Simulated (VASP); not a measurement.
All values below come from PBEsol GGA, VASP's PBE PAW potentials (set 64) (plane waves; VASP).

The input files of a VASP run:

INCAR:
```
SYSTEM = CdSiP2
PREC = Accurate; ENCUT = 400; LREAL = .FALSE.
LASPH = .TRUE.
EDIFF = 1E-8; NELM = 100; ALGO = Normal
LMAXMIX = 4
ISMEAR = 0; SIGMA = 0.01
GGA = PS
IBRION = 8; NSW = 1
LWAVE = .FALSE.; LCHARG = .FALSE.
LEPSILON = .TRUE.
```

**KPOINTS**
```
Automatic mesh
0
Gamma
7 7 7
0 0 0
```

### POSCAR
```
CdSiP2
1.0
 -2.8229204784   2.8229204784   5.2491189347
  2.8229204784  -2.8229204784   5.2491189347
  2.8229204784   2.8229204784  -5.2491189347
Cd Si P
2 2 4
Cart
  0.0000000000   2.8229204784   2.6245594674
  0.0000000000   0.0000000000   0.0000000000
  2.8229204784   0.0000000000   2.6245594674
  0.0000000000   0.0000000000   5.2491189347
  1.4114602392   1.6567106094  -1.3122797337
  1.4114602392   1.1662098690   3.9368392010
  3.9891303474   1.4114602392   1.3122797337
 -1.1662098690   1.4114602392   6.5613986684
```

POTCAR, in this order: Cd Si P (PBE.64 set). Program: vasp_std.

Output

File OUTCAR:
```
 ion  position               nearest neighbor table
   1  0.750  0.250  0.500-   7 2.54   5 2.54   6 2.54   8 2.54
   2  0.000  0.000  0.000-   6 2.54   7 2.54   8 2.54   5 2.54
   3  0.250  0.750  0.500-   7 2.25   6 2.25   5 2.25   8 2.25
   4  0.500  0.500  0.000-   6 2.25   5 2.25   7 2.25   8 2.25
   5  0.168  0.125  0.543-   3 2.25   4 2.25   1 2.54   2 2.54
   6  0.582  0.625  0.457-   4 2.25   3 2.25   2 2.54   1 2.54
   7  0.375  0.832  0.957-   3 2.25   4 2.25   1 2.54   2 2.54
   8  0.875  0.418  0.043-   3 2.25   4 2.25   2 2.54   1 2.54
  LATTYP: Found a body centered tetragonal cell.
 ALAT       =     5.6458409568
 C/A-ratio  =     1.8594639753
 Subroutine PRICEL returns:
 Original cell was already a primitive cell.
 Subroutine GETGRP returns: Found  8 space group operations
The static configuration has the point symmetry S_4 .
 The point group associated with its full space group is D_2d.
The dynamic configuration has the point symmetry S_4 .
 Subroutine INISYM returns: Found  8 space group operations
 Subroutine IBZKPT returns following result:
 Found     40 irreducible k-points:

 Following reciprocal coordinates:
            Coordinates               Weight
  0.000000  0.000000  0.000000      1.000000
  0.142857  0.000000 -0.000000      8.000000
  0.285714 -0.000000  0.000000      8.000000
  0.428571 -0.000000  0.000000      8.000000
  0.142857  0.142857  0.000000      8.000000
  0.285714  0.142857  0.000000     16.000000
  0.428571  0.142857  0.000000     16.000000
 -0.428571  0.142857 -0.000000     16.000000
 -0.285714  0.142857 -0.000000     16.000000
 -0.142857  0.142857  0.000000      4.000000
  0.285714  0.285714  0.000000      8.000000
  0.428571  0.285714  0.000000     16.000000
 -0.428571  0.285714  0.000000     16.000000
 -0.285714  0.285714  0.000000      4.000000
  0.428571  0.428571  0.000000      8.000000
 -0.428571  0.428571  0.000000      4.000000
...
```

**OUTCAR**
```


 HEAD OF MICROSCOPIC STATIC DIELECTRIC TENSOR (INDEPENDENT PARTICLE, excluding Hartree and local field effects)
 ------------------------------------------------------
          11.798625     0.000000    -0.000000
           0.000000    11.798625     0.000000
           0.000000     0.000000    11.593217
 ------------------------------------------------------

 MACROSCOPIC STATIC DIELECTRIC TENSOR (including local field effects in DFT)
 ------------------------------------------------------
          11.121543     0.000000     0.000000
           0.000000    11.121543     0.000000
          -0.000000     0.000000    10.902200
 ------------------------------------------------------

 PIEZOELECTRIC TENSOR (including local field effects)  for field in x, y, z        (e  Angst)
          XX          YY          ZZ          XY          YZ          ZX
  --------------------------------------------------------------------------------
  x    -0.00000     0.00000    -0.00000     0.00000     6.43810     0.00000
  y     0.00000     0.00000    -0.00000     0.00000     0.00000     6.43810
  z     0.00000     0.00000     0.00000     7.85812     0.00000     0.00000

 PIEZOELECTRIC TENSOR (including local field effects)  for field in x, y, z        (C/m^2)
          XX          YY          ZZ          XY          YZ          ZX
  --------------------------------------------------------------------------------
  x    -0.00000     0.00000    -0.00000     0.00000     0.61649     0.00000
  y     0.00000     0.00000    -0.00000     0.00000     0.00000     0.61649
  z     0.00000     0.00000     0.00000     0.75246     0.00000     0.00000

 BORN EFFECTIVE CHARGES (including local field effects) (in |e|, cummulative output)
 ---------------------------------------------------------------------------------
 ion    1
    1     2.07368    -0.04398     0.00000
    2     0.04398     2.07368     0.00000
    3     0.00000     0.00000     1.61146
 ion    2
    1     2.07368     0.04398     0.00000
    2    -0.04398     2.07368     0.00000
    3     0.00000     0.00000     1.61146
 ion    3
    1     2.22391    -0.09369     0.00000
    2     0.09369     2.22391     0.00000
    3     0.00000     0.00000     2.48421
 ion    4
    1     2.22391     0.09369     0.00000
    2    -0.09369     2.22391     0.00000
    3     0.00000     0.00000     2.48421
 ion    5
    1    -2.20536     0.00000    -0.38260
    2     0.00000    -2.09222     0.00000
    3    -0.26675     0.00000    -2.04784
 ion    6
    1    -2.20536     0.00000     0.38260
    2     0.00000    -2.09222     0.00000
    3     0.26675     0.00000    -2.04784
 ion    7
    1    -2.09222     0.00000     0.00000
    2     0.00000    -2.20536     0.38260
    3     0.00000     0.26675    -2.04784
 ion    8
    1    -2.09222     0.00000     0.00000
    2     0.00000    -2.20536    -0.38260
    3     0.00000    -0.26675    -2.04784
```
(Selected blocks of OUTCAR.)

The dielectric response may not be converged in the k-mesh; for small gaps it tends to come out too large.

The structure was generated: CdSiP2 was put into the chalcopyrite type (I-42d), which need not be its known phase. It was relaxed first, which changed the volume by +5 %.
